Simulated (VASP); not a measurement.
Method: HSE06 screened hybrid, VASP's PBE PAW potentials (set 64) (plane waves; VASP).

VASP ran on this input.

File POSCAR:
```
Al35N35Si
1
    4.6932676572    -8.1289780179     0.0000000000
    4.6932676572     8.1289780179     0.0000000000
    0.0000000000     0.0000000000    10.0192026156
Al N Si
35 35 1
Direct
  0.2215728856   0.1121353731   0.2505224867
  0.1118661499   0.2234714641   0.9974625071
  0.2218157806   0.1105125639   0.7499112251
  0.1203000447   0.2380751312   0.4992535962
  0.2248962345   0.4454172322   0.2583132640
  0.1121536038   0.5547024091   0.9976895330
  0.2212271655   0.4436850450   0.7418196539
  0.1203478145   0.5484333011   0.4993171795
  0.2216741242   0.7757637550   0.2505815555
  0.1117209685   0.8890159365   0.0006880455
  0.2218921887   0.7775710939   0.7500269004
  0.1107307205   0.8884740748   0.4998946973
  0.5556687064   0.1111108442   0.2517095415
  0.4446355362   0.2226337945   0.0003346591
  0.5553640715   0.1108944413   0.7488265730
  0.4414167858   0.2240105827   0.4993941548
  0.5541370360   0.4461491507   0.2510344318
  0.4435291813   0.5549480461   0.9971004979
  0.5564235083   0.4444952409   0.7477699198
  0.5539265801   0.7742901606   0.2510026223
  0.4447034208   0.8886406885   0.0003948721
  0.5562887737   0.7781605095   0.7477087333
  0.4414649808   0.8838645446   0.4994006527
  0.8905044410   0.1121849374   0.2509580080
  0.7774668928   0.2220209326   0.0005836646
  0.8886316525   0.1105393843   0.7497700461
  0.7803349744   0.2234299657   0.4994309589
  0.8907107739   0.4448320918   0.2510019742
  0.7772916525   0.5550557561   0.0004777362
  0.8888539100   0.4445542994   0.7499163511
  0.7788180250   0.5578417464   0.5006545403
  0.8891496364   0.7778032674   0.2500198483
  0.7770510593   0.8886347464   0.0004002730
  0.8894593029   0.7779398894   0.7506909271
  0.7787145024   0.8873179257   0.5005276600
  0.2200036927   0.1088613809   0.4407474972
  0.1111653428   0.2221372292   0.1883581913
  0.2229746174   0.1107625249   0.9415996080
  0.1090361439   0.2181061941   0.6944433049
  0.1114549884   0.5553297434   0.1885176615
  0.2232383361   0.4446651735   0.9359675631
  0.1092898434   0.5571807212   0.6944676853
  0.2201497416   0.7774637506   0.4407615327
  0.1115019758   0.8888994556   0.1913378862
  0.2230302700   0.7785006506   0.9416963504
  0.1111546769   0.8886307660   0.6917934738
  0.5548161640   0.1106468151   0.4429155273
  0.4451715565   0.2231036762   0.1923197883
  0.5551857837   0.1109089805   0.9412543023
  0.4443289731   0.2221516125   0.6910084870
  0.5542917768   0.4515845094   0.4441071501
  0.4460317354   0.5561581015   0.1859561294
  0.5556160129   0.4442431170   0.9393019742
  0.4481366836   0.5572238810   0.6852124334
  0.5541151835   0.7690339341   0.4440839191
  0.4452378833   0.8886435615   0.1923368410
  0.5553867357   0.7777485880   0.9392752805
  0.4443101712   0.8885748412   0.6910155264
  0.8873441390   0.1079687644   0.4415375411
  0.7774904045   0.2220214529   0.1918332426
  0.8877433611   0.1105058246   0.9415412470
  0.7775815695   0.2220329286   0.6916023364
  0.8875441899   0.4459267642   0.4415973573
  0.7772229086   0.5550469651   0.1918028715
  0.8880887928   0.4438931700   0.9416731332
  0.7783728784   0.5562343775   0.6918762674
  0.8896903844   0.7780513289   0.4411231705
  0.7770353182   0.8884707649   0.1917365637
  0.8889552804   0.7777695986   0.9420935459
  0.7782198026   0.8883770714   0.6917360174
  0.4160355971   0.5411534550   0.4972433019
```

**INCAR**
```
! general
SYSTEM   = Al35N35Si
PREC     = Normal
ENCUT    = 400
LREAL    = Auto   ! projection in real space or not
LASPH    = .True.
ISYM     = 0
NELECT   = 285.0

! electronic loop
EDIFF    = 1E-5   ! SCF stop (eV)
NELM     = 50   ! most electronic steps
NELMIN   = 4
ALGO     = Normal

! smearing
ISMEAR   = 0   ! Gaussian
SIGMA    = 0.05   ! width (eV)

! functional
GGA      = PE   ! PBE
LHFCALC  = .True.
AEXX     = 0.25
HFSCREEN = 0.2   ! 1/Angstrom
PRECFOCK = Fast

! spin
ISPIN    = 2
MAGMOM   = 71*0.0423
NUPDOWN  = 3

! ions
ISIF     = 0

! output
LWAVE    = .False.
LCHARG   = .False.
LORBIT   = 10
```

KPOINTS:
```
Automatic mesh
0
Gamma
1 1 1
0 0 0
```

POTCAR, in this order: Al N Si (PBE.64 set). Program: vasp_gam. Read from the step before: WAVECAR.

The cell is charged, with a uniform compensating background. NUPDOWN holds its moment at 3 μB, a high-spin state that needn't be the ground state. The supercell is sampled at Γ alone, which is coarse: total energies, pressure and levels can be off, energies of defects by several tenths of an eV.

Question: What does the run give for the energy per atom (σ→0)?

Answer: 
```json
{
  "energy per atom (σ→0)": "-8.460 eV/atom"
}
```

File OSZICAR:
```
...
DAV:   4    -0.600657170573E+03    0.77158E-02   -0.36294E-03   816   0.124E-01    0.124E+01
DAV:   5    -0.600654774483E+03    0.23961E-02   -0.89335E-04   808   0.636E-02    0.728E+00
DAV:   6    -0.600653949420E+03    0.82506E-03   -0.25235E-04   808   0.407E-02    0.421E+00
DAV:   7    -0.600653685505E+03    0.26392E-03   -0.93393E-05   800   0.257E-02    0.242E+00
DAV:   8    -0.600653601339E+03    0.84166E-04   -0.25356E-05   528   0.150E-02    0.142E+00
DAV:   9    -0.600653576678E+03    0.24662E-04   -0.16578E-05   408   0.121E-02    0.810E-01
DAV:  10    -0.600653571513E+03    0.51643E-05   -0.62213E-06   440   0.665E-03
   1 F= -.60065357E+03 E0= -.60065357E+03  d E =-.815060E-16  mag=     3.0000
```

The cell is a supercell with a defect, built from AlN (wurtzite): Si_Al-vac_N, charge -1. The cell's shape comes from a PBE relaxation.
